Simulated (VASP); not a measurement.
Calculation: LDA (Ceperley-Alder, Perdew-Zunger), VASP's LDA PAW potentials (set 64) (plane waves; VASP 6.6.1).

A VASP calculation is set up with these files.

File POSCAR:
```
Rb
1
   -1.7368697387     1.7368697387     1.7368697387
    1.7368697387    -1.7368697387     1.7368697387
    1.7368697387     1.7368697387    -1.7368697387
Rb
1
Direct
  0.0000000000   0.0000000000   0.0000000000
```

INCAR:
```
! general
SYSTEM  = Rb
PREC    = Accurate
ENCUT   = 500
LREAL   = .FALSE.
LASPH   = .TRUE.

! electronic loop
EDIFF   = 1E-6
NELM    = 100
ALGO    = Normal
LMAXMIX = 4

! smearing
ISMEAR  = 1
SIGMA   = 0.1

! ions
IBRION  = 2
NSW     = 40
ISIF    = 3
EDIFFG  = -0.02
PSTRESS = 300

! output
LWAVE   = .FALSE.
LCHARG  = .FALSE.
```

### KPOINTS
```
Automatic mesh
0
G
 15 15 15
0 0 0
```

POTCAR, in this order: Rb_sv (LDA.64 set). Program: vasp_std.

Output

OSZICAR:
```
       N       E                     dE             d eps       ncg     rms          rms(c)
DAV:   1     0.293429951501E+02    0.29343E+02   -0.48902E+03  1928   0.995E+02
DAV:   2     0.155448865007E+01   -0.27789E+02   -0.27525E+02  2592   0.143E+02
DAV:   3     0.120856896900E+01   -0.34592E+00   -0.33342E+00  2376   0.181E+01
DAV:   4     0.120385861870E+01   -0.47104E-02   -0.47118E-02  2952   0.129E+00
DAV:   5     0.120383756785E+01   -0.21051E-04   -0.21051E-04  2400   0.582E-02    0.618E+00
DAV:   6     0.127161976768E+01    0.67782E-01   -0.10695E-01  2168   0.225E+00    0.356E+00
DAV:   7     0.128447023468E+01    0.12850E-01   -0.93428E-02  2824   0.203E+00    0.716E-01
DAV:   8     0.128446588087E+01   -0.43538E-05   -0.54271E-03  2120   0.691E-01    0.725E-02
DAV:   9     0.128455598186E+01    0.90101E-04   -0.39984E-04  2296   0.175E-01    0.297E-02
DAV:  10     0.128455617725E+01    0.19538E-06   -0.52326E-06  2720   0.235E-02
   1 F= 0.52089484E+01 E0= 0.52091079E+01  d E =0.520895E+01
       N       E                     dE             d eps       ncg     rms          rms(c)
DAV:   1     0.133577865340E+01    0.51223E-01   -0.42237E-01  2144   0.505E+00    0.737E-01
DAV:   2     0.135073372970E+01    0.14955E-01   -0.31558E-02  2080   0.154E+00    0.325E-01
DAV:   3     0.135426936958E+01    0.35356E-02   -0.18688E-02  2752   0.915E-01    0.413E-02
DAV:   4     0.135421598409E+01   -0.53385E-04   -0.16353E-04  2008   0.133E-01    0.277E-02
DAV:   5     0.135416835408E+01   -0.47630E-04   -0.22476E-05  2696   0.434E-02    0.212E-02
DAV:   6     0.135413794764E+01   -0.30406E-04   -0.58169E-05  2632   0.706E-02    0.753E-03
DAV:   7     0.135413805805E+01    0.11041E-06   -0.12484E-06  1944   0.660E-03
   2 F= 0.52080368E+01 E0= 0.52078514E+01  d E =-.911644E-03
       N       E                     dE             d eps       ncg     rms          rms(c)
DAV:   1     0.133791450295E+01   -0.16223E-01   -0.19879E-02  2120   0.109E+00    0.160E-01
DAV:   2     0.133859788525E+01    0.68338E-03   -0.15056E-03  2088   0.336E-01    0.719E-02
DAV:   3     0.133875537805E+01    0.15749E-03   -0.86818E-04  2752   0.196E-01    0.118E-02
DAV:   4     0.133875268194E+01   -0.26961E-05   -0.68395E-06  2008   0.271E-02    0.966E-03
DAV:   5     0.133874875840E+01   -0.39235E-05   -0.19186E-06  2304   0.139E-02    0.627E-03
DAV:   6     0.133874777358E+01   -0.98482E-06   -0.49663E-06  2736   0.225E-02
   3 F= 0.52079210E+01 E0= 0.52077790E+01  d E =-.102747E-02
```

OUTCAR:
```
------------------------ aborting loop because EDIFF is reached ----------------------------------------
  FORCE on cell =-STRESS in cart. coord.  units (eV):
  Direction    XX          YY          ZZ          XY          YZ          ZX
  --------------------------------------------------------------------------------------
  Total        3.8725847      3.8725847      3.8725847     -0.0000000      0.0000000     -0.0000000
  in kB      300.2645153    300.2645153    300.2645153     -0.0000000      0.0000000     -0.0000000
  external PRESSURE =       0.2645153 kB  Pullay stress =     300.0000000 kB
  volume of cell :       20.66
      direct lattice vectors                 reciprocal lattice vectors
    -1.728684887  1.728684887  1.728684887     0.000000000  0.289237214  0.289237214
     1.728684887 -1.728684887  1.728684887     0.289237214  0.000000000  0.289237214
     1.728684887  1.728684887 -1.728684887     0.289237214  0.289237214  0.000000000
 POSITION                                       TOTAL-FORCE (eV/Angst)
 -----------------------------------------------------------------------------------
      0.00000      0.00000      0.00000         0.000000     -0.000000     -0.000000
 -----------------------------------------------------------------------------------
    total drift:                               -0.000000      0.000000      0.000000
  FREE ENERGIE OF THE ION-ELECTRON SYSTEM (eV)
  ---------------------------------------------------
  free  energy   TOTEN  =         1.3387477736 eV

  energy  without entropy=        1.3383220024  energy(sigma->0) =        1.33860585
  enthalpy is  TOTEN    =         5.2079209555 eV   P V=        3.8691731819

 reached required accuracy - stopping structural energy minimisation
```
(Selected blocks of OUTCAR.)

CONTCAR:
```
Rb
   1.00000000000000
    -1.7286848865643398    1.7286848865643398    1.7286848865643398
     1.7286848865643398   -1.7286848865643398    1.7286848865643398
     1.7286848865643398    1.7286848865643398   -1.7286848865643398
  Rb
     1
Direct
     0.0000000000000000    0.0000000000000000    0.0000000000000000
```

The crystal is Rb, held in the bcc structure. This run relaxes it under an external pressure of 30 GPa, where bcc is hypothetical: real rubidium changes to other structures at much lower pressure. Symmetry was kept, so distortions that lower it aren't found.
